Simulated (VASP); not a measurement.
Given:

```
CELL_PARAMETERS angstrom
      1.84316    -3.19244     0.00000
      1.84316     3.19244     0.00000
      0.00000     0.00000     6.34084
ATOMIC_POSITIONS crystal
  Zr 0.00000 0.00000 0.00000
  S  0.33333 0.66667 0.22838
  S  0.64317 0.35683 0.77162
```

Method: PBE GGA, VASP's PBE PAW potentials (set 64) (plane waves; VASP). Numerical set-up: 480 eV cut-off, 6×6×4 Γ-centred mesh, Gaussian smearing of 0.050 eV, potentials Zr_sv S.

Without a dispersion term in the relaxation, distances and binding between the weakly bound layers, chains or molecules are unreliable, and so is what depends on them.

Q: Estimate the energy per atom (σ→0), largest force, band gap (on the k-mesh) with the smallest direct gap where there is one.

A: 
The band gap (on the k-mesh) is 1.08 eV. The smallest direct gap (on the k-mesh) is 1.65 eV and the energy per atom (σ→0) comes out as -7.130 eV/atom. The largest force comes out as 0.533 eV/Å.

Only differences to runs with the same potentials and settings are physical.

The compound is ZrS2 in the 1T layered structure. This cell was strained or had an atom moved on purpose.
